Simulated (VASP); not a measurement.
Level of theory: PBEsol GGA, VASP's PBE PAW potentials (set 64) (plane waves; VASP).

A VASP calculation is set up with these files.

### POSCAR
```
Eu(MgP)2
1
    4.2705900000     0.0000000000     0.0000000000
   -2.1352950000     3.6984390000     0.0000000000
    0.0000000000     0.0000000000     7.0847200000
Eu Mg P
1 2 2
Direct
  0.0000000000   0.0000000000   0.0000000000
  0.3333330000   0.6666670000   0.6318400000
  0.6666670000   0.3333330000   0.3681600000
  0.3333330000   0.6666670000   0.2596000000
  0.6666670000   0.3333330000   0.7404000000
```

### INCAR
```
# general
SYSTEM  = Eu(MgP)2
PREC    = Accurate
ENCUT   = 300
LREAL   = .False.
LASPH   = .True.

# electronic loop
EDIFF   = 1E-6   # SCF stop (eV)
NELM    = 100   # most electronic steps
ALGO    = Normal   # blocked Davidson
LMAXMIX = 6   # l cut-off of mixed one-centre charges

# smearing
ISMEAR  = -1   # Fermi-Dirac
SIGMA   = 0.1   # width (eV)

# functional
GGA     = PS

# spin
ISPIN   = 2   # spin-polarised

# ions
ISIF    = 2

# output
LWAVE   = .False.
LCHARG  = .False.
LORBIT  = 11
```

**KPOINTS**
```
K-points
0
G
 6 6 3
```

POTCAR, in this order: Eu Mg P (PBE.64 set). Program: vasp_std. The INCAR's line for the spin-polarised start is left out here.

The run wrote:

**OSZICAR**
```
       N       E                     dE             d eps       ncg     rms          rms(c)
DAV:   1     0.175888969364E+03    0.17589E+03   -0.86278E+03  1572   0.142E+03
DAV:   2     0.273696652470E+01   -0.17315E+03   -0.14774E+03  2068   0.225E+02
DAV:   3    -0.273030461053E+02   -0.30040E+02   -0.29580E+02  1974   0.975E+01
DAV:   4    -0.301152271481E+02   -0.28122E+01   -0.28039E+01  2664   0.292E+01
DAV:   5    -0.302313065736E+02   -0.11608E+00   -0.11605E+00  2711   0.616E+00    0.329E+01
DAV:   6    -0.324317250571E+02   -0.22004E+01   -0.42955E+00  2311   0.138E+01    0.200E+01
DAV:   7    -0.317565858324E+02    0.67514E+00   -0.13102E+00  2374   0.108E+01    0.941E+00
DAV:   8    -0.322382498735E+02   -0.48166E+00   -0.36785E+00  2020   0.253E+01    0.165E+01
DAV:   9    -0.320177959105E+02    0.22045E+00   -0.40976E-01  2702   0.115E+01    0.779E+00
DAV:  10    -0.317052003377E+02    0.31260E+00   -0.39399E-01  2228   0.129E+01    0.362E+00
DAV:  11    -0.316321066830E+02    0.73094E-01   -0.29691E-01  2758   0.628E+00    0.193E+00
DAV:  12    -0.316360568262E+02   -0.39501E-02   -0.42687E-02  2386   0.105E+00    0.152E+00
DAV:  13    -0.316374135656E+02   -0.13567E-02   -0.25064E-03  2961   0.415E-01    0.125E+00
DAV:  14    -0.316363701209E+02    0.10434E-02   -0.25351E-03  2480   0.514E-01    0.584E-01
DAV:  15    -0.316362896432E+02    0.80478E-04   -0.54684E-04  2611   0.116E-01    0.260E-01
DAV:  16    -0.316362659080E+02    0.23735E-04   -0.76046E-05  2463   0.696E-02    0.203E-01
DAV:  17    -0.316361937038E+02    0.72204E-04   -0.95023E-05  2785   0.109E-01    0.877E-02
DAV:  18    -0.316361879655E+02    0.57383E-05   -0.70798E-05  2694   0.847E-02    0.284E-02
DAV:  19    -0.316361864094E+02    0.15561E-05   -0.22928E-05  2474   0.439E-02    0.283E-02
DAV:  20    -0.316361865051E+02   -0.95664E-07   -0.16315E-06  1799   0.122E-02
   1 F= -.31636187E+02 E0= -.31593151E+02  d E =-.860716E-01  mag=     6.9537
```

### OUTCAR
```
------------------------ aborting loop because EDIFF is reached ----------------------------------------
  FORCE on cell =-STRESS in cart. coord.  units (eV):
  Direction    XX          YY          ZZ          XY          YZ          ZX
  --------------------------------------------------------------------------------------
  Total       -1.8179191     -1.8179187     -2.1861216      0.0000000      0.0000000      0.0000000
  in kB      -26.0289175    -26.0289115    -31.3008306      0.0000000      0.0000000      0.0000000
  external PRESSURE =     -27.7862199 kB  Pullay stress =       0.0000000 kB
  volume of cell :      111.90
      direct lattice vectors                 reciprocal lattice vectors
     4.270590000  0.000000000  0.000000000     0.234159683  0.135192172  0.000000000
    -2.135295000  3.698439000  0.000000000     0.000000000  0.270384343  0.000000000
     0.000000000  0.000000000  7.084720000     0.000000000  0.000000000  0.141148839
 POSITION                                       TOTAL-FORCE (eV/Angst)
 -----------------------------------------------------------------------------------
      0.00000      0.00000      0.00000         0.000000      0.000000      0.000000
     -0.00000      2.46563      4.47641         0.000000      0.000000      0.088923
      2.13530      1.23281      2.60831         0.000000      0.000000     -0.088923
     -0.00000      2.46563      1.83919         0.000000     -0.000000     -0.275430
      2.13530      1.23281      5.24553        -0.000000      0.000000      0.275430
 -----------------------------------------------------------------------------------
    total drift:                                0.000000      0.000000     -0.000000
  FREE ENERGIE OF THE ION-ELECTRON SYSTEM (eV)
  ---------------------------------------------------
  free  energy   TOTEN  =       -31.6361865051 eV

  energy  without entropy=      -31.5501148630  energy(sigma->0) =      -31.59315068

 total charge

# of ion       s       p       d       f       tot
--------------------------------------------------
    1        2.029   5.701   0.351   6.598  14.679
    2        0.177   0.154   0.032   0.000   0.363
    3        0.177   0.154   0.032   0.000   0.363
    4        1.013   1.530   0.000   0.000   2.542
    5        1.013   1.530   0.000   0.000   2.542
--------------------------------------------------
tot          4.408   9.069   0.414   6.598  20.489

 magnetization (x)

# of ion       s       p       d       f       tot
--------------------------------------------------
    1       -0.010  -0.090   0.089   6.566   6.556
    2       -0.000   0.001   0.001   0.000   0.001
    3       -0.000   0.001   0.001   0.000   0.001
    4       -0.004  -0.026   0.000   0.000  -0.030
    5       -0.004  -0.026   0.000   0.000  -0.030
--------------------------------------------------
tot         -0.019  -0.140   0.090   6.566   6.498
```
(Selected blocks of OUTCAR.)

At this cut-off the stress carries a Pulay error, which pulls relaxed volumes low. The run starts with 7 μB on Eu. With one Eu per cell the order is ferromagnetic; antiferromagnetic order was not tried. No Hubbard U is set on the Eu 4f shell, whose filled levels a plain GGA places too high in energy.

The structure comes from a computed database's EuMg2P2 entry (P-3m1); how it stands against other phases isn't given here. The cell was not relaxed at this level.
